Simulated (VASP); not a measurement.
Input for VASP

KPOINTS:
```
Automatic mesh
0
Gamma
5 5 4
0 0 0
```

### INCAR
```
SYSTEM = PtS2
PREC = Accurate
ENCUT = 400
EDIFF = 1E-6
NELM = 100
ALGO = Normal
LREAL = .FALSE.
LASPH = .TRUE.
ISMEAR = 0
SIGMA = 0.05
GGA = PE
LMAXMIX = 6
LWAVE = .FALSE.
LCHARG = .FALSE.
ISIF = 2
IBRON = 2
NSW = 10
POTIM = 0.5
ISYM = 0
```

File POSCAR:
```
PtS2
1
    1.8054000000    -3.1270450000     0.0000000000
    1.8054000000     3.1270450000     0.0000000000
    0.0000000000     0.0000000000     5.1408000000
Pt S
1 2
Direct
  0.0252388642   0.0412284007   0.0000000000
  0.3333330000   0.6666670000   0.2300000000
  0.6666670000   0.3333330000   0.7700000000
```

POTCAR, in this order: Pt S (PBE.64 set). Program: vasp_std.

The run wrote:

File standard output:
```
...
DAV:   1    -0.152791387773E+02   -0.23998E-03   -0.18960E-05  1593   0.266E-02    0.265E-03
DAV:   2    -0.152791388027E+02   -0.25455E-07   -0.60773E-07   891   0.611E-03
      2 T=     1. E= -.15278870E+02 F= -.15279139E+02 E0= -.15279139E+02  EK= 0.26909E-03 SP= 0.00E+00 SK= 0.00E+00
 bond charge predicted
 prediction of wavefunctions
       N       E                     dE             d eps       ncg     rms          rms(c)
DAV:   1    -0.152796187909E+02   -0.48001E-03   -0.23389E-05  1747   0.328E-02    0.495E-03
DAV:   2    -0.152796188304E+02   -0.39536E-07   -0.12115E-06   964   0.784E-03
      3 T=     3. E= -.15278870E+02 F= -.15279619E+02 E0= -.15279619E+02  EK= 0.74899E-03 SP= 0.00E+00 SK= 0.00E+00
 bond charge predicted
 prediction of wavefunctions
       N       E                     dE             d eps       ncg     rms          rms(c)
DAV:   1    -0.152803368527E+02   -0.71806E-03   -0.17041E-04  1551   0.797E-02    0.895E-03
DAV:   2    -0.152803373185E+02   -0.46579E-06   -0.63368E-06  1978   0.184E-02
      4 T=     6. E= -.15278870E+02 F= -.15280337E+02 E0= -.15280337E+02  EK= 0.14673E-02 SP= 0.00E+00 SK= 0.00E+00
 bond charge predicted
 prediction of wavefunctions
       N       E                     dE             d eps       ncg     rms          rms(c)
DAV:   1    -0.152812906099E+02   -0.95376E-03   -0.30336E-04  1551   0.106E-01    0.121E-02
DAV:   2    -0.152812914269E+02   -0.81699E-06   -0.10805E-05  1971   0.243E-02    0.560E-03
DAV:   3    -0.152812913125E+02    0.11444E-06   -0.13943E-07   807   0.334E-03
      5 T=     9. E= -.15278870E+02 F= -.15281291E+02 E0= -.15281291E+02  EK= 0.24212E-02 SP= 0.00E+00 SK= 0.00E+00
 bond charge predicted
 prediction of wavefunctions
       N       E                     dE             d eps       ncg     rms          rms(c)
DAV:   1    -0.152824760638E+02   -0.11846E-02   -0.46684E-04  1551   0.132E-01    0.143E-02
DAV:   2    -0.152824774251E+02   -0.13613E-05   -0.17114E-05  1957   0.302E-02    0.544E-03
DAV:   3    -0.152824773149E+02    0.11028E-06   -0.18474E-07   828   0.389E-03
      6 T=    14. E= -.15278870E+02 F= -.15282477E+02 E0= -.15282477E+02  EK= 0.36072E-02 SP= 0.00E+00 SK= 0.00E+00
 bond charge predicted
 prediction of wavefunctions
       N       E                     dE             d eps       ncg     rms          rms(c)
DAV:   1    -0.152838888451E+02   -0.14114E-02   -0.67193E-04  1551   0.159E-01    0.171E-02
DAV:   2    -0.152838908477E+02   -0.20025E-05   -0.24644E-05  1964   0.362E-02    0.648E-03
DAV:   3    -0.152838907015E+02    0.14616E-06   -0.26885E-07   919   0.468E-03
      7 T=    19. E= -.15278870E+02 F= -.15283891E+02 E0= -.15283891E+02  EK= 0.50205E-02 SP= 0.00E+00 SK= 0.00E+00
 bond charge predicted
 prediction of wavefunctions
       N       E                     dE             d eps       ncg     rms          rms(c)
DAV:   1    -0.152855234281E+02   -0.16326E-02   -0.91067E-04  1551   0.185E-01    0.199E-02
DAV:   2    -0.152855261714E+02   -0.27433E-05   -0.33366E-05  1943   0.421E-02    0.754E-03
DAV:   3    -0.152855259877E+02    0.18375E-06   -0.36700E-07  1045   0.545E-03
      8 T=    26. E= -.15278870E+02 F= -.15285526E+02 E0= -.15285526E+02  EK= 0.66557E-02 SP= 0.00E+00 SK= 0.00E+00
 bond charge predicted
 prediction of wavefunctions
       N       E                     dE             d eps       ncg     rms          rms(c)
DAV:   1    -0.152873734913E+02   -0.18473E-02   -0.11840E-03  1551   0.210E-01    0.226E-02
DAV:   2    -0.152873770886E+02   -0.35972E-05   -0.43347E-05  1950   0.480E-02    0.857E-03
DAV:   3    -0.152873768634E+02    0.22519E-06   -0.47820E-07  1122   0.619E-03
      9 T=    33. E= -.15278870E+02 F= -.15287377E+02 E0= -.15287377E+02  EK= 0.85064E-02 SP= 0.00E+00 SK= 0.00E+00
 bond charge predicted
 prediction of wavefunctions
       N       E                     dE             d eps       ncg     rms          rms(c)
DAV:   1    -0.152894319288E+02   -0.20548E-02   -0.14903E-03  1551   0.236E-01    0.253E-02
DAV:   2    -0.152894364872E+02   -0.45583E-05   -0.54544E-05  1957   0.539E-02    0.958E-03
DAV:   3    -0.152894362171E+02    0.27007E-06   -0.60236E-07  1164   0.694E-03
     10 T=    41. E= -.15278871E+02 F= -.15289436E+02 E0= -.15289436E+02  EK= 0.10566E-01 SP= 0.00E+00 SK= 0.00E+00
 bond charge predicted
 prediction of wavefunctions
 wavefunctions rotated
```

OUTCAR:
```
------------------------ aborting loop because EDIFF is reached ----------------------------------------
  FORCE on cell =-STRESS in cart. coord.  units (eV):
  Direction    XX          YY          ZZ          XY          YZ          ZX
  --------------------------------------------------------------------------------------
  Total        0.7137322      0.4873040      1.1023139      0.1163832      0.1945647      0.1960271
  in kB       19.7005154     13.4506191     30.4261923      3.2124223      5.3703964      5.4107629
  external PRESSURE =      21.1924423 kB  Pullay stress =       0.0000000 kB
  kinetic pressure (ideal gas correction) =      0.18 kB
  total pressure  =     21.37 kB
  Total+kin.    20.114      13.525      30.464       3.387       5.383       5.427
  volume of cell :       58.05
      direct lattice vectors                 reciprocal lattice vectors
     1.805400000 -3.127045000  0.000000000     0.276946937 -0.159895364  0.000000000
     1.805400000  3.127045000  0.000000000     0.276946937  0.159895364  0.000000000
     0.000000000  0.000000000  5.140800000     0.000000000  0.000000000  0.194522253
 POSITION                                       TOTAL-FORCE (eV/Angst)
 -----------------------------------------------------------------------------------
      0.11893      0.04955      5.14078        -1.864327     -0.776849     -0.024956
      1.80897      1.04401      1.18358         1.013421      0.468968      0.329083
      1.80835     -1.04128      3.95733         0.851353      0.308111     -0.304064
 -----------------------------------------------------------------------------------
    total drift:                                0.000447      0.000230      0.000063
  FREE ENERGIE OF THE ION-ELECTRON SYSTEM (eV)
  ---------------------------------------------------
  free  energy   TOTEN  =       -15.2894362171 eV

  energy  without entropy=      -15.2894362171  energy(sigma->0) =      -15.28943622
  ENERGY OF THE ELECTRON-ION-THERMOSTAT SYSTEM (eV)
  ---------------------------------------------------
% ion-electron   TOTEN  =       -15.289436  see above
  kinetic energy EKIN   =         0.010566
  kin. lattice  EKIN_LAT=         0.000000  (temperature   40.87 K)
  nose potential ES     =         0.000000
  nose kinetic   EPS    =         0.000000
  ---------------------------------------------------
  total energy   ETOTAL =       -15.278871 eV
```
(Selected blocks of OUTCAR.)

Question: The run ends quietly. Is anything wrong with it?

Answer: The cause: IBRION is misspelt, so VASP ignores the line and takes its default. The run ends without an error. Against the sound run, the energy per atom (σ→0) increases by 0.046 eV/atom; the pressure rises by 2.33 GPa; the largest force goes up by 2.097 eV/Å. To mend it, set IBRION = 2, set NSW = 40, set EDIFFG = -0.01, remove IBRON, remove POTIM, remove ISYM.

The mended run (PBE GGA, plane waves, VASP's PBE PAW potentials (set 64)) converges, and its OSZICAR ends with
```
   7 F= -.15418046E+02 E0= -.15418046E+02  d E =-.102018E-03
```

The compound is PtS2 in the 1T layered structure. The cell was not relaxed at this level, atoms are displaced from their ideal sites.
